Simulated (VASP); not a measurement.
An input for the unnamed code (written as the equivalent of a VASP run, and not itself run):

Unnamed-code input:
```yaml
crystal:
  lattice:
    - [3.9566600, 0.0000000, 0.0000000]
    - [0.0000000, 3.9566600, 0.0000000]
    - [0.0000000, 0.0000000, 10.1810280]
  atoms:
    - { symbol: Cs, position: [0.0000000, 0.0000000, 0.5000000] }
    - { symbol: Zn, position: [0.5000000, 0.0000000, 0.8484400] }
    - { symbol: Zn, position: [0.5000000, 0.0000000, 0.1515600] }
    - { symbol: Zn, position: [0.0000000, 0.5000000, 0.8484400] }
    - { symbol: Zn, position: [0.0000000, 0.5000000, 0.1515600] }
    - { symbol: P, position: [0.5000000, 0.5000000, 0.7267000] }
    - { symbol: P, position: [0.5000000, 0.5000000, 0.2733000] }
    - { symbol: P, position: [0.0000000, 0.0000000, 0.0000000] }
kpoints:
  mp_grid: { grid: [4, 4, 2] }
hamiltonian:
  xc: lda
  pseudopotentials: { kind: paw }
magnetization: { noncollinear: true, spin_orbit: true }
scf:
  occupations: { method: fermi_dirac, width: 0.1 }
  max_iter: 100
output: { forces: true, stress: true, eigenvalues: true }
```

**Question.** Write the VASP files for the same calculation (LDA+SOC).

**Answer.** This is not unique; one that fits is 
INCAR:
```
NELM=100   ! most electronic steps
ENCUT=300   ! plane-wave cut-off (eV)
LCHARG=.False.
LASPH=.True.
MAGMOM=0.0 0.0 0.0 0.0 0.0 0.0 0.0 0.0 0.0 0.0 0.0 0.0 0.0 0.0 0.0 0.0 0.0 0.0 0.0 0.0 0.0 0.0 0.0 0.0
ALGO=Normal
GGA_COMPAT=.False.
LSORBIT=.True.
EDIFF=1E-6
LMAXMIX=4
LWAVE=.False.
SYSTEM=CsZn4P3
LORBIT=11   ! lm-projected
PREC=Accurate
ISMEAR=-1   ! Fermi-Dirac
ISIF=2   ! forces and stress, cell fixed
LNONCOLLINEAR=.True.
LREAL=.False.   ! projection in real space or not
SIGMA=0.1
```

File KPOINTS:
```
Regular mesh
0
G
  4 4 2
0 0 0
```

**POSCAR**
```
CsZn4P3
3.956660
  1.0000000000   0.0000000000   0.0000000000
  0.0000000000   1.0000000000   0.0000000000
  0.0000000000   0.0000000000   2.5731369387
Cs Zn P
1 4 3
Cartesian
  0.0000000000   0.0000000000   1.2865684694
  0.5000000000   0.0000000000   2.1831523043
  0.5000000000   0.0000000000   0.3899846344
  0.0000000000   0.5000000000   2.1831523043
  0.0000000000   0.5000000000   0.3899846344
  0.5000000000   0.5000000000   1.8698986134
  0.5000000000   0.5000000000   0.7032383254
  0.0000000000   0.0000000000   0.0000000000
```

POTCAR, in this order: Cs_sv Zn P (LDA.64 set). Program: vasp_ncl.

What does not carry over: each code has its own PAW files, so the cut-off isn't converted (ENCUT is set for VASP's; basis.ecutwfc is left out, and the unnamed code then takes the one that its files recommend); the unnamed code stops its SCF on the density residual and VASP on the energy change (EDIFF); the unnamed code's lda is the Perdew-Wang form, while the LDA potentials of VASP carry Perdew-Zunger's.

The structure comes from a computed database's CsZn4P3 entry; how it stands against other phases isn't given here. The cell was not relaxed at this level. The k-mesh is coarse (spacing up to 0.40 per Å, 2π included), so the numbers may not be converged in it. The run is one of a series of settings (GGA_COMPAT = .FALSE., LNONCOLLINEAR = .TRUE., LSORBIT = .TRUE., MAGMOM = 0.0 0.0 0.0 0.0 0.0 0.0 0.0 0.0 0.0 0.0 0.0 0.0 0.0 0.0 0.0 0.0 0.0 0.0 0.0 0.0 0.0 0.0 0.0 0.0, program vasp_ncl against the base run), some of them coarse on purpose.
